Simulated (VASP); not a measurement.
Wanted: the native input for a VASP 6.6.1 run.

| Item | Value |
| --- | --- |
| Task | single point |
| Functional | PBE |
| Dispersion | D3(BJ) |
| Potentials or basis | VASP PAW PBE potentials, release 64 (Nb_sv, Te) |
| Cutoff | 520 eV |
| k mesh | 15 × 15 × 1 |
| Occupations | gaussian, width 0.1 eV |
| Spin | no spin polarisation |
| Dipole correction | yes |
| Further INCAR settings | ALGO = Fast; EDIFF = 1e-06; NBANDS = 20 |

The structure of NbTe2 lies in POSCAR:

```
NbTe2
1.0
    3.5942020837      0.0000000000      0.0000000000
   -1.7971010419      3.1126703108      0.0000000000
    0.0000000000      0.0000000000     32.0000000000
Nb Te
1 2
Direct
    0.0000000000      0.0000000000      0.5000000000
    0.3333333333      0.6666666667      0.5586399653
    0.6666666667      0.3333333333      0.4413600347
```

The cell was built by a generator and needn't be a form met in nature.

These files were run (other wordings do the same):

INCAR

```
SYSTEM = NbTe2
PREC = Accurate ; ENCUT = 520
EDIFF = 1E-6 ; ISMEAR = 0
SIGMA = 0.1 ; LREAL = .FALSE.
LASPH = .TRUE. ; NELM = 100
ALGO = Fast ; ISIF = 2
LWAVE = .FALSE. ; LCHARG = .FALSE.
LDIPOL = .TRUE. ; IDIPOL = 3
DIPOL = 0.5 0.5 0.500 ; GGA = PE
IVDW = 12 ; NBANDS = 20
```

KPOINTS

```
Automatic mesh
0
G
  15 15 1
  0 0 0
```

Potentials or basis: VASP PAW PBE potentials, release 64 (Nb_sv, Te).

Launch:

```sh
$ cat potpaw_PBE.64/Nb_sv/POTCAR potpaw_PBE.64/Te/POTCAR > POTCAR
$ mpirun -np 1 vasp_std > vasp.out
```

Results of the run:

The largest force is 0.008 eV/Å. The band gap on the k mesh is none (metal or under the smearing width) and the dispersion energy per atom is -0.396 eV.

Run time: 5 min on 1 thread of Intel(R) Xeon(R) Platinum 8488C (Sapphire Rapids) (shared host), peak memory 0.56 GiB.
